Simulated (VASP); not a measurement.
# Mo20Se: core-level shifts, part 3 of 3

Aim: how the core levels of Mo20Se differ from atom to atom, with and without the screening of the hole.

VASP 6.6.1, plane waves and PAW; the level of theory is named at each step.

Still holding for the runs below: This run has no spin polarisation, although Mo can carry a moment.

So far. Step 2 (Relaxation): The forces on the free atoms are under 0.05 eV/Å, while the fixed ones keep up to 1.4 eV/Å.

## (4) Core hole, atom Mo3

This step: final-state core hole with the electron kept at the Fermi level, PBE, no spin polarisation; plane waves and PAW (Mo_sv, Se, Mo_sv) (VASP 6.6.1).

System of this step: Mo20Se. The cell holds 21 atoms: 20 Mo and 1 Se. Its edges and angles: a = 6.320 Å, b = 6.320 Å, c = 22.870 Å, α = 90.0°, β = 90.0°, γ = 90.0°. It derives from Mo. Adsorbate: added Se, site hollow, coverage in monolayers 0.25, cell 2x2, faces one. Vacuum lies along c.

A core electron of Mo3 (3d) is moved to the Fermi level; this atom comes first in POSCAR as a species of its own.

File INCAR:

```
SYSTEM = Mo20Se
PREC = Normal
ENCUT = 330
EDIFF = 1E-05
NELM = 120
ISMEAR = 0
SIGMA = 0.1
LREAL = Auto
ALGO = Fast
GGA = PE
NBANDS = 177
LASPH = .TRUE.
LWAVE = .FALSE.
LCHARG = .FALSE.
NCORE = 8
ICORELEVEL = 2
CLNT = 1
CLN = 3
CLL = 2
CLZ = 1
ISIF = 0
```

File POSCAR:

```
Mo20Se
1.0
    6.3200000000      0.0000000000      0.0000000000
    0.0000000000      6.3200000000      0.0000000000
    0.0000000000      0.0000000000     22.8700000000
Mo Se Mo
1 1 19
Direct
    0.5135059174      0.9855879236      0.6007136275
    0.2503049297      0.2500000000      0.6545833953
    0.9860543503      0.9869482495      0.6006397458
    0.9860543503      0.5130517505      0.6006397458
    0.5135059174      0.5144120764      0.6007136275
    0.2499882951      0.2500000000      0.5364169186
    0.7500281223      0.2500000000      0.5363275838
    0.2498689584      0.7500000000      0.5363271930
    0.7500734511      0.7500000000      0.5338182031
    0.0000000000      0.0000000000      0.4661128120
    0.5000000000      0.0000000000      0.4661128120
    0.0000000000      0.5000000000      0.4661128120
    0.5000000000      0.5000000000      0.4661128120
    0.2500000000      0.2500000000      0.3970266720
    0.7500000000      0.2500000000      0.3970266720
    0.2500000000      0.7500000000      0.3970266720
    0.7500000000      0.7500000000      0.3970266720
    0.0000000000      0.0000000000      0.3279405330
    0.5000000000      0.0000000000      0.3279405330
    0.0000000000      0.5000000000      0.3279405330
    0.5000000000      0.5000000000      0.3279405330
```

File KPOINTS:

```
Automatic mesh
0
Gamma
3 3 1
0 0 0
```

Potentials, in the order of the species: Mo_sv, Se and Mo_sv (PBE family, release 64).

Launch:

```
$ mpirun -np 8 vasp_std
```

The log of the run:

```text
[banner, memory and clock lines left out]
running    8 mpi-ranks, on    1 nodes
 distrk:  each k-point on    8 cores,    1 groups
 distr:  one band on    8 cores,    1 groups

 POSCAR found type information on POSCAR MoSeMo
 POSCAR found :  3 types and      21 ions
 [... a notice as in an earlier step ...]

 LDA part: xc-table for (Slater+PW92), standard interpolation
 POSCAR, INCAR and KPOINTS ok, starting setup
 FFT: planning ... GRIDC
 FFT: planning ... GRID_SOFT
 FFT: planning ... GRID
 WAVECAR not read
 entering main loop
       N       E                     dE             d eps       ncg     rms          rms(c)
DAV:   1     0.192434667128E+04    0.19243E+04   -0.15775E+05  2530   0.105E+03
DAV:   2    -0.385319905680E+03   -0.23097E+04   -0.22234E+04  2051   0.369E+02
DAV:   3    -0.481399011085E+03   -0.96079E+02   -0.92031E+02  2340   0.601E+01
DAV:   4    -0.485301587472E+03   -0.39026E+01   -0.38188E+01  2308   0.913E+00
DAV:   5    -0.485482768032E+03   -0.18118E+00   -0.17969E+00  2404   0.156E+00    0.892E+01
RMM:   6    -0.553773443844E+03   -0.68291E+02   -0.27069E+02  2540   0.243E+01    0.506E+01
RMM:   7    -0.622632704687E+03   -0.68859E+02   -0.27016E+02  2392   0.231E+01    0.627E+01
RMM:   8    -0.470695329926E+03    0.15194E+03   -0.79157E+01  2250   0.139E+01    0.237E+01
RMM:   9    -0.460348256229E+03    0.10347E+02   -0.28231E+01  2258   0.900E+00    0.263E+01
RMM:  10    -0.457479917785E+03    0.28683E+01   -0.48142E+00  2525   0.329E+00    0.222E+01
RMM:  11    -0.457025661762E+03    0.45426E+00   -0.16032E+00  2494   0.182E+00    0.204E+01
RMM:  12    -0.456068220484E+03    0.95744E+00   -0.34012E+00  2657   0.304E+00    0.105E+01
RMM:  13    -0.455672730266E+03    0.39549E+00   -0.45600E+00  2731   0.336E+00    0.614E+00
RMM:  14    -0.455287066215E+03    0.38566E+00   -0.14396E+00  2568   0.194E+00    0.366E+00
RMM:  15    -0.455145085095E+03    0.14198E+00   -0.28591E-01  2250   0.100E+00    0.181E+00
RMM:  16    -0.455128346288E+03    0.16739E-01   -0.12409E-01  2263   0.663E-01    0.153E+00
RMM:  17    -0.455125022197E+03    0.33241E-02   -0.44739E-02  2470   0.355E-01    0.863E-01
RMM:  18    -0.455125024794E+03   -0.25975E-05   -0.20708E-02  2554   0.219E-01    0.494E-01
RMM:  19    -0.455123907337E+03    0.11175E-02   -0.94862E-03  2408   0.169E-01    0.262E-01
RMM:  20    -0.455124085781E+03   -0.17844E-03   -0.48560E-03  2568   0.105E-01    0.144E-01
RMM:  21    -0.455124457210E+03   -0.37143E-03   -0.22359E-03  2542   0.693E-02    0.910E-02
RMM:  22    -0.455124820061E+03   -0.36285E-03   -0.78844E-04  2352   0.387E-02    0.816E-02
RMM:  23    -0.455125175198E+03   -0.35514E-03   -0.53439E-04  2084   0.304E-02    0.397E-02
RMM:  24    -0.455125419300E+03   -0.24410E-03   -0.30130E-04  2021   0.222E-02    0.527E-02
RMM:  25    -0.455125651103E+03   -0.23180E-03   -0.15271E-04  1893   0.148E-02    0.178E-02
RMM:  26    -0.455125848402E+03   -0.19730E-03   -0.89568E-05  1800   0.107E-02    0.304E-02
RMM:  27    -0.455125917640E+03   -0.69238E-04   -0.37452E-05  1527   0.674E-03    0.132E-02
RMM:  28    -0.455125960355E+03   -0.42714E-04   -0.18606E-05  1421   0.475E-03    0.535E-03
RMM:  29    -0.455125989373E+03   -0.29018E-04   -0.10127E-05  1153   0.330E-03    0.320E-03
RMM:  30    -0.455126024792E+03   -0.35419E-04   -0.77599E-06  1093   0.271E-03    0.263E-03
RMM:  31    -0.455126049897E+03   -0.25105E-04   -0.52897E-06   979   0.237E-03    0.275E-03
RMM:  32    -0.455126072058E+03   -0.22161E-04   -0.26900E-06   949   0.224E-03    0.948E-04
RMM:  33    -0.455126091735E+03   -0.19677E-04   -0.24896E-06  1039   0.239E-03    0.208E-03
RMM:  34    -0.455126107073E+03   -0.15338E-04   -0.12092E-06   775   0.186E-03    0.807E-04
RMM:  35    -0.455126118869E+03   -0.11796E-04   -0.90763E-07   816   0.184E-03    0.728E-04
RMM:  36    -0.455126122076E+03   -0.32066E-05   -0.47646E-07   629   0.147E-03
   1 F= -.45512612E+03 E0= -.45505878E+03  d E =-.134688E+00
```

The job ended after 48 s (8 MPI ranks of Intel Xeon Platinum 8559C (Emerald Rapids), shared host; peak memory 1.2 GiB; 6.3 min of CPU time).

From OUTCAR (step 4):

```text
 Subroutine GETGRP returns: Found  1 space group operations
 (whereof  1 operations were pure point group operations)

The static configuration has the point symmetry C_1 .

 Found      5 irreducible k-points:

   k-points           NKPTS =      5   k-points in BZ     NKDIM =      5   number of bands    NBANDS=    177

   NELECT =     287.0000    total number of electrons

 the core state eigenenergies are
   1-  1s -19857.9431  2s  -2836.0964  2p  -2539.7337  3s   -496.3041  3p   -398.9673
       3d   -242.2702
   2-  1s -12496.7323  2s  -1600.2116  2p  -1406.5636  3s   -206.8898  3p   -146.3601
       3d    -46.5410
   3-  1s -19814.1217  2s  -2794.1854  2p  -2497.1970  3s   -471.3823  3p   -374.0892
       3d   -215.9059
   4-  1s -19814.1181  2s  -2794.1887  2p  -2497.1997  3s   -471.3877  3p   -374.0947
       3d   -215.9116
   5-  1s -19814.1253  2s  -2794.1892  2p  -2497.2009  3s   -471.3858  3p   -374.0928
       3d   -215.9094
   6-  1s -19814.2155  2s  -2794.3706  2p  -2497.3742  3s   -471.5673  3p   -374.2744
       3d   -216.0963
   7-  1s -19814.1358  2s  -2794.3163  2p  -2497.3177  3s   -471.5173  3p   -374.2245
       3d   -216.0475
   8-  1s -19814.1372  2s  -2794.3178  2p  -2497.3192  3s   -471.5187  3p   -374.2258
       3d   -216.0489
   9-  1s -19813.9237  2s  -2794.1126  2p  -2497.1123  3s   -471.3477  3p   -374.0550
       3d   -215.8757
  10-  1s -19814.2581  2s  -2794.4339  2p  -2497.4357  3s   -471.6324  3p   -374.3396
       3d   -216.1625
  11-  1s -19814.2290  2s  -2794.3987  2p  -2497.4010  3s   -471.5992  3p   -374.3063
       3d   -216.1288
  12-  1s -19814.2042  2s  -2794.3800  2p  -2497.3818  3s   -471.5823  3p   -374.2895
       3d   -216.1121
  13-  1s -19814.2591  2s  -2794.4348  2p  -2497.4366  3s   -471.6332  3p   -374.3403
       3d   -216.1633
  14-  1s -19814.1167  2s  -2794.2893  2p  -2497.2918  3s   -471.4793  3p   -374.1865
       3d   -216.0099
  15-  1s -19814.0848  2s  -2794.2514  2p  -2497.2544  3s   -471.4430  3p   -374.1502
       3d   -215.9732
  16-  1s -19814.0848  2s  -2794.2515  2p  -2497.2544  3s   -471.4431  3p   -374.1502
       3d   -215.9732
  17-  1s -19814.0711  2s  -2794.2439  2p  -2497.2462  3s   -471.4377  3p   -374.1448
       3d   -215.9680
  18-  1s -19814.1766  2s  -2794.1960  2p  -2497.2126  3s   -471.3655  3p   -374.0724
       3d   -215.8887
  19-  1s -19814.1486  2s  -2794.1663  2p  -2497.1830  3s   -471.3367  3p   -374.0436
       3d   -215.8598
  20-  1s -19814.1645  2s  -2794.1831  2p  -2497.1998  3s   -471.3530  3p   -374.0599
       3d   -215.8761
  21-  1s -19814.1780  2s  -2794.1975  2p  -2497.2141  3s   -471.3669  3p   -374.0738
       3d   -215.8902

 E-fermi :   1.9260

 k-point     1 :       0.0000    0.0000    0.0000
  band No.  band energies     occupation
    ...
    141       1.7364      1.99266
    142       1.7440      1.98994
    143       1.8280      1.83415
    144       1.8758      1.52221
    145       1.9254      1.00654
    146       2.0261      0.15702
    147       2.3765      0.00000
    148       2.4033      0.00000
    149       2.4904      0.00000
    150       2.7050      0.00000
    ...

 k-point     2 :       0.3333    0.0000    0.0000
  band No.  band energies     occupation
    ...
    138       1.2184      2.00000
    139       1.4232      2.00000
    140       1.6257      1.99998
    141       1.8141      1.88647
    142       1.9012      1.27460
    143       1.9837      0.41433
    144       2.0599      0.05839
    145       2.0935      0.01783
    146       2.2034      0.00009
    147       2.2628      0.00000
    ...

 POSITION                                       TOTAL-FORCE (eV/Angst)
 -----------------------------------------------------------------------------------
      3.24536      6.22892     13.73832        -0.028303      0.022725     -0.468363
      1.58193      1.58000     14.97032        -0.026133      0.026177      0.004647
      6.23186      6.23751     13.73663         0.113213     -0.029496     -0.052175
      6.23186      3.24249     13.73663        -0.130839      0.122726     -0.158758
      3.24536      3.25108     13.73832         0.029261     -0.101928     -0.049818
      1.57993      1.58000     12.26785        -0.014956      0.019016      0.097583
      4.74018      1.58000     12.26581        -0.016500      0.055792      0.240383
      1.57917      4.74000     12.26580        -0.057662      0.019222      0.238665
      4.74046      4.74000     12.20842         0.036024     -0.031360      0.239908
      0.00000      0.00000     10.66000         0.022186     -0.037223     -0.155019
      3.16000      0.00000     10.66000        -0.047079      0.039644     -0.143339
      0.00000      3.16000     10.66000         0.077133     -0.081099     -0.332488
      3.16000      3.16000     10.66000         0.037503     -0.020162     -0.141808
      1.58000      1.58000      9.08000         0.011084     -0.008859     -0.736293
      4.74000      1.58000      9.08000        -0.027654     -0.018706     -0.936983
      1.58000      4.74000      9.08000         0.019674      0.029413     -0.936469
      4.74000      4.74000      9.08000         0.004679     -0.000313     -1.336208
      0.00000      0.00000      7.50000        -0.092801     -0.061312      1.165383
      3.16000      0.00000      7.50000         0.095170     -0.096762      1.188709
      0.00000      3.16000      7.50000        -0.063293      0.061504      1.112743
      3.16000      3.16000      7.50000         0.059293      0.091003      1.159699
 -----------------------------------------------------------------------------------
    total drift:                               -0.007617      0.002540      0.014624

  FREE ENERGIE OF THE ION-ELECTRON SYSTEM (eV)
  ---------------------------------------------------
  free  energy   TOTEN  =      -455.1261220758 eV

  energy  without entropy=     -454.9914342749  energy(sigma->0) =     -455.05877818

[... 4 parts as in an earlier step ...]

[... 5 further parts left out ...]
```

Numbers from this step:

- free energy (TOTEN): -455.1261 eV
- energy at zero smearing: -455.0588 eV
- Fermi energy: 1.926 eV

This is the reference for holes on Mo.

## (5) Core hole, atom Mo4

The same hole on the next atom.

INCAR is that of step 4.

Changes to POSCAR since step 4:

```diff
@@ -8,6 +8,6 @@
 Direct
-    0.5135059174      0.9855879236      0.6007136275
+    0.9860543503      0.5130517505      0.6006397458
     0.2503049297      0.2500000000      0.6545833953
     0.9860543503      0.9869482495      0.6006397458
-    0.9860543503      0.5130517505      0.6006397458
+    0.5135059174      0.9855879236      0.6007136275
     0.5135059174      0.5144120764      0.6007136275
```

KPOINTS is that of step 4.

Launch:

```
$ mpirun -np 8 vasp_std
```

The log of the run:

```text
[... set-up lines as in an earlier step ...]
 entering main loop
       N       E                     dE             d eps       ncg     rms          rms(c)
DAV:   1     0.191586796835E+04    0.19159E+04   -0.15786E+05  2538   0.105E+03
DAV:   2    -0.385814895199E+03   -0.23017E+04   -0.22217E+04  2042   0.369E+02
DAV:   3    -0.481281437574E+03   -0.95467E+02   -0.91569E+02  2316   0.599E+01
DAV:   4    -0.485335429071E+03   -0.40540E+01   -0.39656E+01  2340   0.911E+00
[...]
RMM:  33    -0.455129033046E+03   -0.23500E-04   -0.26525E-06  1086   0.246E-03    0.823E-04
RMM:  34    -0.455129044718E+03   -0.11672E-04   -0.10256E-06   747   0.171E-03    0.173E-03
RMM:  35    -0.455129052581E+03   -0.78630E-05   -0.63472E-07   681   0.163E-03
   1 F= -.45512905E+03 E0= -.45506201E+03  d E =-.134092E+00
```

It took 47 s on 8 MPI ranks; peak memory 1.2 GiB; 6.2 min of CPU time.

OUTCAR, selected parts (step 5):

```text
 POSITION                                       TOTAL-FORCE (eV/Angst)
 -----------------------------------------------------------------------------------
      6.23186      3.24249     13.73663         0.021773     -0.027665     -0.465179
      1.58193      1.58000     14.97032         0.025377     -0.025433      0.008683
      6.23186      6.23751     13.73663        -0.024242      0.114820     -0.053567
      3.24536      6.22892     13.73832         0.126923     -0.134735     -0.159239
      3.24536      3.25108     13.73832        -0.103942      0.023941     -0.051412
      1.57993      1.58000     12.26785         0.020996     -0.016988      0.098145
      4.74018      1.58000     12.26581         0.015947     -0.055238      0.235467
      1.57917      4.74000     12.26580         0.053600     -0.013206      0.236724
      4.74046      4.74000     12.20842        -0.030617      0.035160      0.239281
      0.00000      0.00000     10.66000        -0.041078      0.027134     -0.153322
      3.16000      0.00000     10.66000        -0.080493      0.076698     -0.320034
      0.00000      3.16000     10.66000         0.042837     -0.050287     -0.153581
      3.16000      3.16000     10.66000        -0.024999      0.041287     -0.140137
      1.58000      1.58000      9.08000        -0.006144      0.008422     -0.736984
[...]
-----------------------------------------------------------------------------------
    total drift:                               -0.003077     -0.002770      0.014490

  FREE ENERGIE OF THE ION-ELECTRON SYSTEM (eV)
  ---------------------------------------------------
  free  energy   TOTEN  =      -455.1290525806 eV

  energy  without entropy=     -454.9949601342  energy(sigma->0) =     -455.06200636

[... 2 parts as in an earlier step ...]

[... 1 further part left out ...]
[key lines of the parts left out:]
E-fermi :   1.9263
```

Against the hole on Mo3 the energy differs by -0.00 eV.

## (6) Core hole, atom Mo10

The same hole on the next atom.

INCAR is that of step 5.

Changes to POSCAR since step 5:

```diff
@@ -8,3 +8,3 @@
 Direct
-    0.9860543503      0.5130517505      0.6006397458
+    0.0000000000      0.0000000000      0.4661128120
     0.2503049297      0.2500000000      0.6545833953
@@ -12,2 +12,3 @@
     0.5135059174      0.9855879236      0.6007136275
+    0.9860543503      0.5130517505      0.6006397458
     0.5135059174      0.5144120764      0.6007136275
@@ -17,3 +18,2 @@
     0.7500734511      0.7500000000      0.5338182031
-    0.0000000000      0.0000000000      0.4661128120
     0.5000000000      0.0000000000      0.4661128120
```

KPOINTS is that of step 5.

Launch:

```
$ mpirun -np 8 vasp_std
```

The log of the run:

```text
[... set-up lines as in an earlier step ...]
 entering main loop
       N       E                     dE             d eps       ncg     rms          rms(c)
DAV:   1     0.190914067283E+04    0.19091E+04   -0.15797E+05  2554   0.105E+03
DAV:   2    -0.387380243180E+03   -0.22965E+04   -0.22169E+04  2066   0.369E+02
DAV:   3    -0.481999609178E+03   -0.94619E+02   -0.90167E+02  2324   0.598E+01
DAV:   4    -0.486052559082E+03   -0.40529E+01   -0.39499E+01  2316   0.906E+00
[...]
RMM:  29    -0.454634615145E+03   -0.36443E-04   -0.79303E-06  1250   0.320E-03    0.312E-03
RMM:  30    -0.454634635532E+03   -0.20387E-04   -0.62568E-06  1106   0.255E-03    0.222E-03
RMM:  31    -0.454634643904E+03   -0.83720E-05   -0.23691E-06   882   0.200E-03
   1 F= -.45463464E+03 E0= -.45456072E+03  d E =-.147856E+00
```

The job ended after 43 s (8 MPI ranks; peak memory 1.2 GiB; 5.6 min of CPU time).

From OUTCAR (step 6):

```text
 POSITION                                       TOTAL-FORCE (eV/Angst)
 -----------------------------------------------------------------------------------
      0.00000      0.00000     10.66000        -0.027713     -0.022610     -0.078344
      1.58193      1.58000     14.97032        -0.015700     -0.016809      0.003989
      6.23186      6.23751     13.73663         0.058848      0.073747     -0.119785
      3.24536      6.22892     13.73832         0.028287     -0.008434     -0.100265
      6.23186      3.24249     13.73663        -0.000362      0.016165     -0.104008
      3.24536      3.25108     13.73832         0.002026      0.018041      0.050867
      1.57993      1.58000     12.26785         0.042861      0.038420      0.063943
      4.74018      1.58000     12.26581        -0.030567      0.048993      0.015881
      1.57917      4.74000     12.26580         0.047179     -0.035467      0.015887
      4.74046      4.74000     12.20842        -0.057068     -0.060593     -0.017411
      3.16000      0.00000     10.66000        -0.016922     -0.026070     -0.131799
      0.00000      3.16000     10.66000        -0.022681     -0.020017     -0.145783
      3.16000      3.16000     10.66000        -0.029203     -0.024599     -0.217470
      1.58000      1.58000      9.08000         0.046528      0.044212     -0.713119
[...]
-----------------------------------------------------------------------------------
    total drift:                               -0.004924     -0.000002      0.020030

  FREE ENERGIE OF THE ION-ELECTRON SYSTEM (eV)
  ---------------------------------------------------
  free  energy   TOTEN  =      -454.6346439036 eV

  energy  without entropy=     -454.4867881933  energy(sigma->0) =     -454.56071605

[... 2 parts as in an earlier step ...]

[... 1 further part left out ...]
[key lines of the parts left out:]
E-fermi :   1.9409
```

Against the hole on Mo3 the energy differs by +0.50 eV.

## (7) Summary

This step: core-level shifts, PBE; plane waves and PAW (VASP 6.6.1).

This step runs nothing: it gathers the runs above.

A positive shift is a higher binding energy. Cost is wall time times ranks on a shared host. Core-level shifts:

```
atom   region  shell  Kohn-Sham level below the Fermi level (eV)  initial-state shift (eV)  final-state shift (eV)  shifts are from  cost (core minutes)
 Mo3  layer 1     3d                                       217.8                         0                       0              Mo3                  6.4
 Mo4  layer 1     3d                                       217.8                   -0.0027               -0.003228              Mo3                 6.27
Mo10  layer 3     3d                                       218.1                    0.2962                  0.4981              Mo3                 5.73
```

## (8) Outcome

| Property | Result |
| --- | --- |
| Mo4 3d (layer 1), from Mo3 | initial state -0.00 eV, final state -0.00 eV |
| Mo10 3d (layer 3), from Mo3 | initial state +0.30 eV, final state +0.50 eV |

What this shows: Against Mo3, Mo4 is shifted by -0.00 eV in the initial state and by -0.00 eV with the hole; against Mo3, Mo10 is shifted by +0.30 eV in the initial state and by +0.50 eV with the hole (energies extrapolated to zero smearing). Only these atoms were given a hole, so other sites aren't ranked. The difference of the two pictures holds the screening of the hole, but also the cell's limits: holes repeat 6.3 Å apart, and the electron from the core stays in the cell. Cell size, mesh and smearing weren't varied between the hole runs, and no dipole correction was applied to the slab. The other core electrons are frozen, spin-orbit splitting and multiplets are absent, and only shifts between atoms of one element are meaningful. Not tabulated here, as repeats of values shown or as unfit to read for their mesh, reference level or band range: core levels (core hole).

[Lines on the potential files, build, host, timing and source positions are cut from VASP's logs without a mark.]

[Logs are printed without paths, hosts, clocks, repeated set-up lines and the standing remarks that a program may print on its own settings, such as how far it seeks lower states.]

[Hosts, paths, dates, database ids (printed as entryN), source tags and the programs' standing remarks are cut or masked in the printed files.]
